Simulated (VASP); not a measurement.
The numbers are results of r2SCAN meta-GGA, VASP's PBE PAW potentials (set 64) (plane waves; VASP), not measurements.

VASP input:

POSCAR:
```
CsBr
4.3221370
  1.0000000379   0.0000000000   0.0000000000
  0.0000000000   1.0000000379   0.0000000000
  0.0000000000   0.0000000000   1.0000000379
Cs Br
1 1
Cart
  0.0000000000   0.0000000000   0.0000000000
  0.5000000189   0.5000000189   0.5000000189
```

INCAR:
```
LREAL=.False.   # projection in real space or not
ENCUT=400
SYSTEM=CsBr
SIGMA=0.01   # width (eV)
PREC=Accurate
LMAXMIX=4   # l cut-off of mixed one-centre charges
ALGO=Normal
NBANDS=36
ISMEAR=0   # Gaussian
METAGGA=R2SCAN
LASPH=.True.
NEDOS=1001
LWAVE=.False.
LCHARG=.False.
LPEAD=.True.
NELM=100   # most electronic steps
CSHIFT=0.1
LMIXTAU=.True.
EDIFF=1E-7   # SCF stop (eV)
LOPTICS=.True.
```

**KPOINTS**
```
Regular mesh
0
gamma
 8 8 8
0 0 0
```

POTCAR, in this order: Cs_sv Br (PBE.64 set). Program: vasp_std.

Problem. What will the output report for the number of irreducible k-points (NKPTS), largest plane-wave count, number of space-group operations, FFT grid (NGX, NGY, NGZ)?

Solution. 
```
Item                                          Result
--------------------------------------  ------------
number of irreducible k-points (NKPTS)            35
largest plane-wave count                        1492
number of space-group operations                  48
FFT grid (NGX, NGY, NGZ)                28 × 28 × 28
```

The compound is CsBr in the CsCl type structure. It was relaxed first.
